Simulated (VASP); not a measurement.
## TePb in VASP 6.6.1, single-point calculation

INCAR

```
ISYM = 3
IBRION = -1
ENCUT = 520
NELM = 63
GGA = CA
LASPH = .TRUE.
SIGMA = 0.01
NSW = 0
ISIF = 2
PREC = Accurate
EDIFF = 1E-7
LCHARG = .FALSE.
ISMEAR = 0
NBANDS = 11
LWAVE = .FALSE.
LREAL = .FALSE.
```

KPOINTS

```
KPOINTS created by Atomic Simulation Environment
0
Gamma
8 8 8
0 0 0
```

POSCAR

```
Pb Te
 1.0000000000000000
    -0.0000000000000000    3.2678368440065522    3.2678368440065522
     3.2678368440065522   -0.0000000000000000    3.2678368440065522
     3.2678368440065522    3.2678368440065522    0.0000000000000000
 Pb  Te
   1   1
Cartesian
  0.0000000000000000  0.0000000000000000  0.0000000000000000
  3.2678368440065522  3.2678368440065522  3.2678368440065522
```

The recommended LDA PAW datasets give the neutral cell 20 valence electrons.

Command

```
mpirun -np 1 vasp_std
```

Q: How does this run end, and what does it give?

A: VASP stopped with an error.

OSZICAR

```
N       E                     dE             d eps       ncg     rms          rms(c)
DAV:   1     0.158839016412E+03    0.15884E+03   -0.91148E+03   638   0.173E+03
DAV:   2     0.778955159865E+01   -0.15105E+03   -0.14962E+03   644   0.405E+02
DAV:   3    -0.815901123502E+01   -0.15949E+02   -0.14925E+02   761   0.133E+02
DAV:   4    -0.885060762157E+01   -0.69160E+00   -0.69127E+00   794   0.290E+01
DAV:   5    -0.887270943092E+01   -0.22102E-01   -0.22100E-01   807   0.466E+00
```

Standard output (part)

```
POSCAR found type information on POSCAR PbTe
 POSCAR found :  2 types and       2 ions
 LDA part: xc-table for (Slater(with rela. corr.)+CA(PZ))
 , standard interpolation
 POSCAR, INCAR and KPOINTS ok, starting setup
 WAVECAR not read
 entering main loop
|                     _     ____    _    _    _____     _                     |
|                    | |   | |_) | | |  | | | |  __    | |                    |
|                    |_|   |  _ <  | |  | | | | |_ |   |_|                    |
|                     _    | |_) | | |__| | | |__| |    _                     |
|     internal error in CHECK_FULL_KPOINTS: KPOINTS_FULL not properly         |
|     initialised                                                             |
|     If you are not a developer, you should not encounter this problem.      |
|     Please submit a bug report.                                             |
```

The VASP run behind this (2 atoms in its input) lasted 5.6 s of wall time on one MPI rank of Intel Xeon Platinum 8488C. The host was shared with other jobs.
